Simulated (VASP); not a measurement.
Method: PBE GGA, VASP's PBE PAW potentials (set 64) (plane waves; VASP 6.6.1).

Gaps are without spin-orbit coupling. The relaxations kept each crystal's symmetry, so CsPbBr3 stays in its cubic high-temperature phase, without octahedral tilts. No dispersion correction was used, which leaves the layers of WS2 too far apart (c = 13.86 Å) and affects its gap.

Task: Order these relaxed crystals by band gap, smallest first: ZnGeP2, I-42d (122); ZnS, F-43m (216); WS2, P6_3/mmc (194); CsPbBr3, Pm-3m (221).

Result: ZnGeP2, I-42d (122) (1.16 eV), WS2, P6_3/mmc (194) (1.50 eV), CsPbBr3, Pm-3m (221) (1.78 eV), ZnS, F-43m (216) (2.02 eV)
